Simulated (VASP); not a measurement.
The system is Si3P4.

```
Si P
1.0
     5.16410   -0.04961    0.02247
    -0.09923   10.38396    0.07046
     0.02247    0.03523    5.06748
Si P
6 8
Direct
  0.98348 0.99800 0.52548
  0.00155 0.49591 0.49782
  0.48231 0.98018 0.02286
  0.47195 0.51976 0.01743
  0.00847 0.25295 0.99117
  0.05145 0.77409 0.03355
  0.69758 0.14718 0.27404
  0.73294 0.65106 0.30588
  0.29908 0.35619 0.29249
  0.27095 0.87430 0.25403
  0.29319 0.15037 0.73741
  0.30698 0.62518 0.74563
  0.75768 0.37170 0.69574
  0.75832 0.86628 0.72908
```

The cell was built by a generator and needn't be a form met in nature.

| Item | Value |
| --- | --- |
| Program | VASP 6.6.1 |
| Task | relaxation of cell and atoms |
| Functional | PBE |
| Potentials or basis | VASP PAW PBE potentials, release 64 (Si, P) |
| Cutoff | 520 eV |
| k mesh | 5 × 3 × 5 |
| Occupations | gaussian, width 0.15 eV |
| Spin | no spin polarisation |

At the start: pressure 4.0 GPa; volume 19.41 Å³/atom.

Where does the relaxation end?

Over 22 steps the energy falls by 383.5 meV/atom and the volume is 18.85 Å³/atom (-2.9 %); space group P-43m (No. 215, to 0.05 Å).

The path:
```csv
step,energy change (eV),largest force (eV/Å),pressure (GPa),volume (Å³)
1,0.0000,9.0017,4.02,271.69
2,-2.5387,2.6981,-5.17,290.44
3,-4.2918,1.5478,-5.06,281.22
4,-5.0520,1.2939,1.24,260.05
5,-5.0521,1.2946,1.33,259.81
6,-5.2517,0.4849,0.75,261.36
7,-5.2625,0.5276,0.64,261.80
8,-5.3149,0.3373,-0.39,264.88
9,-5.3152,0.3429,-0.46,265.15
10,-5.3440,0.1775,-0.11,264.39
11,-5.3497,0.2169,0.09,263.94
12,-5.3499,0.2271,0.14,263.83
13,-5.3604,0.1259,0.00,264.24
14,-5.3616,0.1409,-0.07,264.42
15,-5.3646,0.0945,-0.02,264.23
16,-5.3647,0.0813,-0.02,264.26
17,-5.3668,0.0699,0.01,264.05
18,-5.3674,0.0793,0.04,263.85
19,-5.3687,0.0524,-0.02,263.96
20,-5.3687,0.0580,-0.02,263.96
21,-5.3692,0.0329,0.01,263.87
22,-5.3692,0.0268,0.01,263.88
```

Final structure:
```cif
data_structure
_symmetry_space_group_name_H-M 'P 1'
_symmetry_Int_Tables_number 1
_cell_length_a 5.0917
_cell_length_b 10.1811
_cell_length_c 5.0903
_cell_angle_alpha 90.004
_cell_angle_beta 89.993
_cell_angle_gamma 90.013
_cell_volume 263.88
loop_
_atom_site_label
_atom_site_type_symbol
_atom_site_fract_x
_atom_site_fract_y
_atom_site_fract_z
_atom_site_occupancy
Si1 Si 0.00706 0.00429 0.50848 1
Si2 Si 0.00945 0.50490 0.50948 1
Si3 Si 0.50744 0.00455 0.00849 1
Si4 Si 0.50892 0.50449 0.00935 1
Si5 Si 0.00837 0.25457 0.00872 1
Si6 Si 0.00849 0.75454 0.00824 1
P1 P 0.73214 0.14225 0.28398 1
P2 P 0.73344 0.64233 0.28443 1
P3 P 0.28430 0.36664 0.28477 1
P4 P 0.28281 0.86689 0.28434 1
P5 P 0.28297 0.14196 0.73258 1
P6 P 0.28536 0.64264 0.73339 1
P7 P 0.73321 0.36673 0.73289 1
P8 P 0.73197 0.86636 0.73345 1
```

The PBE cell relaxation behind this (14 atoms in its input) took 4.1 min of wall time on 4 MPI ranks of Intel Xeon 6975P-C (Granite Rapids). The command was `mpirun -np 4 vasp_std > vasp.out`. The host was shared, so the time is rough.
